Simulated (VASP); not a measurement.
Given:

```yaml
crystal:
  lattice:
    - [4.90900, 0.00000, 0.00000]
    - [-2.45450, 4.25132, 0.00000]
    - [0.00000, 0.00000, 3.96500]
  atoms:
    - { symbol: Ni, position: [0.33333, 0.66667, 0.00000], spin: 2.0 }
    - { symbol: Ni, position: [0.66667, 0.33333, 0.00000], spin: 2.0 }
    - { symbol: Ni, position: [0.50000, 0.00000, 0.50000], spin: 2.0 }
    - { symbol: Ni, position: [0.50000, 0.50000, 0.50000], spin: 2.0 }
    - { symbol: Ni, position: [0.00000, 0.50000, 0.50000], spin: 2.0 }
    - { symbol: Gd, position: [0.00000, 0.00000, 0.00000], spin: 7.0 }
```

Calculation: PBEsol GGA, VASP's PBE PAW potentials (set 64) (plane waves; VASP). Run with 300 eV cut-off, 5×5×6 Γ-centred mesh, Fermi-Dirac smearing of 0.10 eV, potentials Ni Gd.

At this cut-off the stress carries a Pulay error, which pulls relaxed volumes low.

Question: Give the stress tensor in GPa (positive for a compressed cell).

Answer: 
```
-7.31   0.00   0.00
 0.00  -7.31   0.00
 0.00   0.00  -8.43
```
The pressure is its mean diagonal, -7.69 GPa.

The structure comes from a measured GdNi5 entry of the Crystallography Open Database, whose conditions weren't checked. The cell was not relaxed at this level.
